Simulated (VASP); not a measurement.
VASP runs on Ru3Rh (space group P6_3/mmc) share one base input (PBEsol GGA, plane waves, VASP's PBE PAW potentials (set 64)) and change the settings named in each case.

**KPOINTS**
```
Automatic mesh
0
Gamma
5 5 5
0 0 0
```

**INCAR**
```
PREC = Accurate
NELM = 100
SYSTEM = Ru3Rh
LASPH = T
LWAVE = F
LREAL = F
LCHARG = F
ISMEAR = 0
EDIFF = 1E-6
ISIF = 2   # forces and stress, cell fixed
LMAXMIX = 4
ALGO = Normal   # blocked Davidson
ENCUT = 300
SIGMA = 0.136   # width (eV)
GGA = PS   # PBEsol
```

**POSCAR**
```
Ru3Rh
1.0
  5.3956370000   0.0000000000   0.0000000000
 -2.6978190000   4.6727590000   0.0000000000
  0.0000000000   0.0000000000   4.2729920000
Ru Rh
6 2
Direct
  0.1666400000   0.3332800000   0.2500000000
  0.8333600000   0.6667200000   0.7500000000
  0.8333600000   0.1666400000   0.7500000000
  0.1666400000   0.8333600000   0.2500000000
  0.6667200000   0.8333600000   0.2500000000
  0.3332800000   0.1666400000   0.7500000000
  0.3333330000   0.6666670000   0.7500000000
  0.6666670000   0.3333330000   0.2500000000
```

POTCAR, in this order: Ru_pv Rh_pv (PBE.64 set). Program: vasp_std.

Q: The input is changed, and against the base run the pressure rises by 0.23 GPa; the largest force rises by 0.001 eV/Å. Which change was made?
(A) GGA_COMPAT = .FALSE., LNONCOLLINEAR = .TRUE., LSORBIT = .TRUE., MAGMOM = 0.0 0.0 0.0 0.0 0.0 0.0 0.0 0.0 0.0 0.0 0.0 0.0 0.0 0.0 0.0 0.0 0.0 0.0 0.0 0.0 0.0 0.0 0.0 0.0, program vasp_ncl
(B) GGA removed, POTCAR Ru_pv Rh_pv (LDA.64 set)
(C) KPOINTS 1×1×1 Γ-centred mesh

A: A, GGA_COMPAT = .FALSE., LNONCOLLINEAR = .TRUE., LSORBIT = .TRUE., MAGMOM = 0.0 0.0 0.0 0.0 0.0 0.0 0.0 0.0 0.0 0.0 0.0 0.0 0.0 0.0 0.0 0.0 0.0 0.0 0.0 0.0 0.0 0.0 0.0 0.0, program vasp_ncl

At this cut-off the stress carries a Pulay error, which pulls relaxed volumes low.

The structure comes from a computed database's Ru3Rh entry (P6_3/mmc); how it stands against other phases isn't given here. The cell was not relaxed at this level.
